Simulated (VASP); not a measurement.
Level of theory: PBEsol GGA, VASP's PBE PAW potentials (set 64) (plane waves; VASP).

A VASP calculation is set up with these files.

**POSCAR**
```
RuS2
1
    5.7229520000     0.0000000000     0.0000000000
    0.0000000000     5.7229520000     0.0000000000
    0.0000000000     0.0000000000     5.7229520000
Ru S
4 8
Direct
  0.0000000000   0.5000000000   0.5000000000
  0.5000000000   0.5000000000   0.0000000000
  0.5000000000   0.0000000000   0.5000000000
  0.0000000000   0.0000000000   0.0000000000
  0.3882000000   0.1118000000   0.8882000000
  0.6118000000   0.8882000000   0.1118000000
  0.1118000000   0.8882000000   0.3882000000
  0.8882000000   0.1118000000   0.6118000000
  0.8882000000   0.3882000000   0.1118000000
  0.1118000000   0.6118000000   0.8882000000
  0.6118000000   0.6118000000   0.6118000000
  0.3882000000   0.3882000000   0.3882000000
```

### INCAR
```
SYSTEM=RuS2
SIGMA=0.05   ! width (eV)
LMAXMIX=4   ! l cut-off of mixed one-centre charges
ALGO=Normal
LREAL=.False.   ! projection in real space or not
ENCUT=300   ! plane-wave cut-off (eV)
NELM=100   ! most electronic steps
PREC=Accurate
LASPH=.True.   ! aspherical one-centre terms
LCHARG=.False.
LWAVE=.False.
GGA=PS   ! PBEsol
EDIFF=1E-6
ISIF=2
ISMEAR=0   ! Gaussian
```

**KPOINTS**
```
Regular mesh
0
gamma
3 3 3
0.5 0.5 0.5
```

POTCAR, in this order: Ru_pv S (PBE.64 set). Program: vasp_std.

What VASP printed:

File OSZICAR:
```
       N       E                     dE             d eps       ncg     rms          rms(c)
DAV:   1     0.691579124324E+03    0.69158E+03   -0.42462E+04   608   0.107E+03
DAV:   2    -0.320918510553E+02   -0.72367E+03   -0.69627E+03   574   0.333E+02
DAV:   3    -0.840374890839E+02   -0.51946E+02   -0.51065E+02   602   0.810E+01
DAV:   4    -0.857077146791E+02   -0.16702E+01   -0.16579E+01   640   0.137E+01
DAV:   5    -0.857402387450E+02   -0.32524E-01   -0.32495E-01   598   0.194E+00    0.355E+01
DAV:   6    -0.844670110094E+02    0.12732E+01   -0.16173E+01   588   0.197E+01    0.147E+01
DAV:   7    -0.838327507761E+02    0.63426E+00   -0.74047E+00   568   0.141E+01    0.125E+01
DAV:   8    -0.834771257283E+02    0.35563E+00   -0.13856E+00   540   0.628E+00    0.983E-01
DAV:   9    -0.834723341506E+02    0.47916E-02   -0.10768E-01   632   0.115E+00    0.466E-01
DAV:  10    -0.834717303395E+02    0.60381E-03   -0.99396E-03   572   0.480E-01    0.213E-01
DAV:  11    -0.834714501176E+02    0.28022E-03   -0.14906E-03   640   0.168E-01    0.638E-02
DAV:  12    -0.834714761122E+02   -0.25995E-04   -0.21535E-04   562   0.662E-02    0.508E-02
DAV:  13    -0.834714699239E+02    0.61884E-05   -0.22139E-05   608   0.260E-02    0.198E-02
DAV:  14    -0.834714689360E+02    0.98783E-06   -0.26739E-06   436   0.733E-03
   1 F= -.83471469E+02 E0= -.83471469E+02  d E =-.459924E-15
```

OUTCAR:
```
------------------------ aborting loop because EDIFF is reached ----------------------------------------
  FORCE on cell =-STRESS in cart. coord.  units (eV):
  Direction    XX          YY          ZZ          XY          YZ          ZX
  --------------------------------------------------------------------------------------
  Total      -15.2511641    -15.2511641    -15.2511641     -0.0000000      0.0000000      0.0000000
  in kB     -130.3626757   -130.3626757   -130.3626757     -0.0000000      0.0000000      0.0000000
  external PRESSURE =    -130.3626757 kB  Pullay stress =       0.0000000 kB
  volume of cell :      187.44
      direct lattice vectors                 reciprocal lattice vectors
     5.722952000  0.000000000  0.000000000     0.174734997  0.000000000  0.000000000
     0.000000000  5.722952000  0.000000000     0.000000000  0.174734997  0.000000000
     0.000000000  0.000000000  5.722952000     0.000000000  0.000000000  0.174734997
 POSITION                                       TOTAL-FORCE (eV/Angst)
 -----------------------------------------------------------------------------------
      0.00000      2.86148      2.86148         0.000000     -0.000000      0.000000
      2.86148      2.86148      0.00000         0.000000     -0.000000      0.000000
      2.86148      0.00000      2.86148         0.000000     -0.000000      0.000000
      0.00000      0.00000      0.00000         0.000000     -0.000000      0.000000
      2.22165      0.63983      5.08313        -0.160401      0.160401     -0.160401
      3.50130      5.08313      0.63983         0.160401     -0.160401      0.160401
      0.63983      5.08313      2.22165         0.160401     -0.160401     -0.160401
      5.08313      0.63983      3.50130        -0.160401      0.160401      0.160401
      5.08313      2.22165      0.63983        -0.160401     -0.160401      0.160401
      0.63983      3.50130      5.08313         0.160401      0.160401     -0.160401
      3.50130      3.50130      3.50130         0.160401      0.160401      0.160401
      2.22165      2.22165      2.22165        -0.160401     -0.160401     -0.160401
 -----------------------------------------------------------------------------------
    total drift:                               -0.000000     -0.000000     -0.000000
  FREE ENERGIE OF THE ION-ELECTRON SYSTEM (eV)
  ---------------------------------------------------
  free  energy   TOTEN  =       -83.4714689360 eV

  energy  without entropy=      -83.4714689360  energy(sigma->0) =      -83.47146894
```
(Selected blocks of OUTCAR.)

At this cut-off the stress carries a Pulay error, which pulls relaxed volumes low.

The structure comes from a computed database's RuS2 entry; how it stands against other phases isn't given here. The cell was scaled from that entry and not relaxed: it is stretched past equilibrium, which is the main reason for the large negative pressure. The run is one of a series of settings (GGA = PS against the base run), some of them coarse on purpose.
